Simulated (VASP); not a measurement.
Level of theory: PBE GGA, VASP's PBE PAW potentials (set 64) (plane waves; VASP 6.6.1).

VASP input:

**INCAR**
```
SYSTEM = Dy
PREC = Accurate; ENCUT = 520; LREAL = .FALSE.
LASPH = .TRUE.; ICHARG = 11
EDIFF = 1E-7; NELM = 100; ALGO = Normal
LMAXMIX = 6
ISMEAR = 0; SIGMA = 0.05
GGA = PE
LWAVE = .FALSE.; LCHARG = .FALSE.; LORBIT = 11
```

### KPOINTS
```
k-points along high-symmetry lines
10
Line-mode
Reciprocal
  0.000000   0.000000   0.000000 ! GAMMA
  0.000000   0.500000   0.000000 ! M

  0.000000   0.500000   0.000000 ! M
 -0.333333   0.666667   0.000000 ! K

 -0.333333   0.666667   0.000000 ! K
  0.000000   0.000000   0.000000 ! GAMMA

  0.000000   0.000000   0.000000 ! GAMMA
  0.000000   0.000000   0.500000 ! A

  0.000000   0.000000   0.500000 ! A
  0.000000   0.500000   0.500000 ! L

  0.000000   0.500000   0.500000 ! L
 -0.333333   0.666667   0.500000 ! H

 -0.333333   0.666667   0.500000 ! H
  0.000000   0.000000   0.500000 ! A

  0.000000   0.500000   0.500000 ! L
  0.000000   0.500000   0.000000 ! M

 -0.333333   0.666667   0.500000 ! H
 -0.333333   0.666667   0.000000 ! K
```

**POSCAR**
```
Dy
1
    1.8150375650    -3.1437370740     0.0000000000
    1.8150375650     3.1437370740    -0.0000000000
   -0.0000000000     0.0000000000     5.5908326207
Dy
2
Direct
  0.3333330000   0.6666670000   0.2500000000
  0.6666670000   0.3333330000   0.7500000000
```

POTCAR, in this order: Dy_3 (PBE.64 set). Program: vasp_std. Read from the step before: CHGCAR.

The resulting files:

**OSZICAR**
```
       N       E                     dE             d eps       ncg     rms          rms(c)
DAV:   1     0.517725820262E+02    0.51773E+02   -0.88530E+03  2340   0.124E+03
DAV:   2    -0.577951963151E+01   -0.57552E+02   -0.56352E+02  2380   0.315E+02
DAV:   3    -0.923622433408E+01   -0.34567E+01   -0.31944E+01  3323   0.417E+01
DAV:   4    -0.936113770644E+01   -0.12491E+00   -0.12117E+00  3070   0.832E+00
DAV:   5    -0.936526545366E+01   -0.41277E-02   -0.41068E-02  3261   0.105E+00
DAV:   6    -0.936540902714E+01   -0.14357E-03   -0.14356E-03  3316   0.157E-01
DAV:   7    -0.936541085604E+01   -0.18289E-05   -0.18291E-05  3337   0.170E-02
DAV:   8    -0.936541089435E+01   -0.38308E-07   -0.38102E-07  2907   0.220E-03
   1 F= -.93654109E+01 E0= -.93627082E+01  d E =-.540539E-02
```

### OUTCAR
```
 val. band max:        3.1470862722   @ k =   0.0000   0.3889   0.0000

 cond. band min:       3.1695812039   @ k =   0.0000   0.5000   0.5000



 k-point     1 :       0.0000    0.0000    0.0000
  band No.  band energies     occupation
      1     -20.5729      2.00000
      2     -20.0174      2.00000
      3     -20.0174      2.00000
      4     -19.9004      2.00000
      5     -19.9004      2.00000
      6     -19.8396      2.00000
      7      -2.0047      2.00000
      8       0.9684      2.00000
      9       4.4466      0.00000
     10       4.8647      0.00000
     11       4.8647      0.00000
     12       5.3960      0.00000
     13       5.5985      0.00000

 k-point     2 :       0.0000    0.0556    0.0000
  band No.  band energies     occupation
      1     -20.5664      2.00000
      2     -20.0299      2.00000
      3     -20.0219      2.00000
      4     -19.9140      2.00000
      5     -19.9019      2.00000
      6     -19.8430      2.00000
      7      -1.9322      2.00000
      8       1.0380      2.00000
      9       4.3503      0.00000
     10       4.6639      0.00000
     11       4.9332      0.00000
     12       5.5115      0.00000
     13       5.5614      0.00000

 k-point     3 :       0.0000    0.1111    0.0000
  band No.  band energies     occupation
      1     -20.5472      2.00000
      2     -20.0661      2.00000
      3     -20.0346      2.00000
      4     -19.9524      2.00000
      5     -19.9062      2.00000
      6     -19.8532      2.00000
      7      -1.7191      2.00000
      8       1.2373      2.00000
      9       4.0856      0.00000
     10       4.2884      0.00000
     11       5.1373      0.00000
     12       5.2830      0.00000
     13       5.6697      0.00000

 k-point     4 :       0.0000    0.1667    0.0000
  band No.  band energies     occupation
      1     -20.5165      2.00000
      2     -20.1216      2.00000
      3     -20.0536      2.00000
      4     -20.0099      2.00000
...
```

The 4f electrons are frozen in the core of the lanthanide potential, so 4f levels and their magnetism are missing. Dy is a metal: the "val. band max" and "cond. band min" in OUTCAR are only the sampled levels on either side of the Fermi level, not the edges of a gap. The density is held fixed in this step, so its total energy and stress have no physical meaning.

The crystal is elemental Dy in the hcp structure. It was relaxed first.
